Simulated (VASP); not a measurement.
Slab: Ni5C2, a slab with vacuum.

```
Ni C
1.0
     2.49200    0.00000    0.00000
    -1.24600    2.15814    0.00000
     0.00000    0.00000   23.83600
Ni C
5 2
Direct
  0.00000 0.00000 0.27270
  0.33333 0.66667 0.35803
  0.66667 0.33333 0.44336
  0.00000 0.00000 0.52870
  0.33333 0.66667 0.61403
  0.33333 0.66667 0.72730
  0.66667 0.33333 0.72730
```

The cell was built by a generator and needn't be a form met in nature.

Base run:

| Quantity | Value |
| --- | --- |
| Program | VASP 6.6.1 |
| Functional | vdW-DF2 |
| Potentials or basis | VASP PAW PBE potentials, release 64 (Ni, C) |
| Cutoff | 520 eV |
| k mesh | 12 × 12 × 1 |
| Occupations | fermi-dirac, width 0.05 eV |
| Spin | collinear spin, ferromagnetic start |
| Starting moments | [1.0, 1.0, 1.0, 1.0, 1.0, 0.0, 0.0] μB |

Its results: band gap on the k mesh none (metal or under the smearing width); net moment 3.16 μB per cell; site moments Ni +0.64, +0.65, +0.63, +0.62; C -0.01, +0.01 μB; largest force 0.338 eV/Å.

Problem. The run is repeated on the same cell with these changes: functional from vdW-DF2 to vdW-DF. What comes out?

Solution. Band gap on the k mesh none (metal or under the smearing width); net moment 3.31 μB per cell; site moments Ni +0.67, +0.69, +0.65; C -0.01, +0.01 μB; largest force 0.187 eV/Å.

Caveats: the PAW data sets were made with another functional, which shifts forces and pressure a little.

Wall times with 7 atoms in the input: vdW-DF single point, 10 min; vdW-DF2 single point, 11 min. They ran on one MPI rank of AMD EPYC 9R14 (Zen 4). Launch command: `mpirun -np 1 vasp_std > vasp.out`. Each time covers all that its run computed. The hosts were shared, so the times are rough.
